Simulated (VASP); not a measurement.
These are LDA (Ceperley-Alder, Perdew-Zunger), VASP's LDA PAW potentials (set 64) (plane waves; VASP) values and carry that method's errors.

VASP ran on this input.

INCAR:
```
ALGO = Normal
EDIFF = 1E-6
EDIFFG = -0.02
ENCUT = 620
IBRION = 2
ISIF = 3
ISMEAR = 0
LASPH = .True.
LCHARG = .False.
LMAXMIX = 4
LREAL = .False.
LWAVE = .False.
NELM = 100
NSW = 40
PREC = Accurate
PSTRESS = 300
SIGMA = 0.05
SYSTEM = BaF2
```

**KPOINTS**
```
Automatic mesh
0
Gamma
7 7 7
0 0 0
```

POSCAR:
```
BaF2
1
    0.0000000000     2.8653388688     2.8653388688
    2.8653388688     0.0000000000     2.8653388688
    2.8653388688     2.8653388688     0.0000000000
Ba F
1 2
Direct
  0.0000000000   0.0000000000   0.0000000000
  0.2500000000   0.2500000000   0.2500000000
  0.7500000000   0.7500000000   0.7500000000
```

POTCAR, in this order: Ba_sv F (LDA.64 set). Program: vasp_std.

Energy and stress use the plane-wave basis of the starting cell.

Q: What does the run give for the energy per atom (σ→0), volume per atom?

A: 
- energy per atom (σ→0) = -5.909 eV/atom
- volume per atom = 14.83 Å³/atom

File OSZICAR:
```
...
   3 F= -.93930231E+01 E0= -.93930231E+01  d E =-.829693E-01
       N       E                     dE             d eps       ncg     rms          rms(c)
DAV:   1    -0.177260950338E+02    0.10874E-01   -0.84815E-03   640   0.862E-01    0.174E-01
DAV:   2    -0.177257504838E+02    0.34455E-03   -0.18398E-03   640   0.359E-01    0.282E-02
DAV:   3    -0.177257233466E+02    0.27137E-04   -0.58956E-05   680   0.823E-02    0.176E-02
DAV:   4    -0.177257169343E+02    0.64122E-05   -0.44966E-05   968   0.508E-02    0.532E-03
DAV:   5    -0.177257169958E+02   -0.61489E-07   -0.16036E-06   432   0.113E-02
   4 F= -.93930846E+01 E0= -.93930846E+01  d E =-.830308E-01
```

The compound is BaF2 in the fluorite structure. This run relaxes it under an external pressure of 30 GPa, where fluorite is a hypothetical phase: real BaF2 has by then transformed to denser structures. Symmetry was kept, so distortions that lower it aren't found.
